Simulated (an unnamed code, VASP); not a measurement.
## TlFeGe2: VASP beside the unnamed code

The input POSCAR:

```
TlFeGe2
1.0
    0.0000000000      5.1661290000      0.0000000000
    5.6333390000     -2.5830640000      0.0000000000
    3.1582460000      0.0000000000     -5.8987590000
Ge Tl Fe
4 2 2
Direct
    0.5357000000      0.0714000000      0.7101000000
    0.4643000000      0.9286000000      0.2899000000
    0.1783000000      0.3566000000      0.9093000000
    0.8217000000      0.6434000000      0.0907000000
    0.1752000000      0.3504000000      0.3686000000
    0.8248000000      0.6496000000      0.6314000000
    0.2493000000      0.0000000000      0.0000000000
    0.7507000000      0.0000000000      0.0000000000
```

The input INCAR.step1:

```
PREC = Accurate
ENCUT = 520
ISMEAR = -1
SIGMA = 0.1
LREAL = False
LASPH = True
NELM = 60
NBANDS = 59
GGA = PE
ALGO = Normal
EDIFF = 1E-4
LWAVE = True
LCHARG = False
```

Contents of INCAR.step2:

```
PREC = Accurate
ENCUT = 520
EDIFF = 1E-6
ISMEAR = -1
SIGMA = 0.1
LREAL = False
LASPH = True
NELM = 60
ALGO = Normal
ISIF = 2
LWAVE = False
LCHARG = False
METAGGA = R2SCAN
LMIXTAU = True
NBANDS = 59
ISTART = 1
```

Contents of KPOINTS:

```
Automatic mesh
0
Gamma
  4 4 3
```

Input for the unnamed code:

```yaml
crystal:
  lattice:
    - [0.0, 5.166129, 0.0]
    - [5.633339, -2.583064, 0.0]
    - [3.158246, 0.0, -5.898759]
  atoms:
    - { symbol: Ge, position: [0.5357, 0.0714, 0.7101] }
    - { symbol: Ge, position: [0.4643, 0.9286, 0.2899] }
    - { symbol: Tl, position: [0.1752, 0.3504, 0.3686] }
    - { symbol: Tl, position: [0.8248, 0.6496, 0.6314] }
    - { symbol: Fe, position: [0.2493, 0.0, 0.0] }
    - { symbol: Fe, position: [0.7507, 0.0, 0.0] }
    - { symbol: Ge, position: [0.1783, 0.3566, 0.9093] }
    - { symbol: Ge, position: [0.8217, 0.6434, 0.0907] }
  symmetry: { tolerance: 0.0003 }
kpoints:
  mp_grid: { grid: [4, 4, 3], shift: [0, 0, 0] }
magnetization:
  spin_polarized: false
scf:
  occupations: { method: fermi_dirac }
  n_extra_bands: 2
hamiltonian:
  pseudopotentials: { kind: paw }
  xc: r2scan
basis:
  ecutwfc: 500
output:
  forces: true
  stress: true
  eigenvalues: true
```

The cell was built by a generator and needn't be a form met in nature.

Alike in both runs: task single point; functional r2SCAN; k mesh 4 × 4 × 3; no spin polarisation.

|  | VASP | unnamed code |
| --- | --- | --- |
| version | VASP 6.6.1 | unnamed code |
| potentials or method | VASP PAW PBE potentials, release 64 (Ge_d, Tl_d, Fe) | PAW plane waves |
| plane-wave cutoff (eV) | 520 | 500 |
| occupations | fermi-dirac, width 0.1 eV | fermi-dirac |
| valence electrons in the cell | 98 | 114 |

The unnamed code gave:

| Item | Value |
| --- | --- |
| gap on the k mesh at the Fermi level (eV) | none |
| pressure (GPa) | 3.9 |
| largest component of the traceless stress (GPa) | 1.95 |
| rms of the force components (eV/Å) | 0.449 |

**Question.** Which values does VASP return?

**Answer.** gap on the k mesh at the Fermi level (eV): none; pressure (GPa): 4.0; largest component of the traceless stress (GPa): 1.96; rms of the force components (eV/Å): 0.459.

A gap of «none» marks a metal or a gap that the smearing closes. The two sets of potentials don't hold the same shells in valence.

Caveats: the PAW data sets were made with another functional, which shifts forces and pressure a little (VASP). The runs have no spin-orbit coupling, so splittings on Tl are missing. Spin polarisation is off, so any magnetic state and its effect on volume and gap are missing.

How long it took:

- unnamed code: 19 s of wall time on 1 thread of an Intel Xeon Platinum 8559C (Emerald Rapids), started by `dft run input.yaml --threads 1 --pin off --max-ram 2560MiB --backend cpu --events-out ev --progress --plain --runs-dir out`.

Each run was timed once on a shared host, so it is rough. A time includes anything else that the run computed. The unnamed code was a development build.
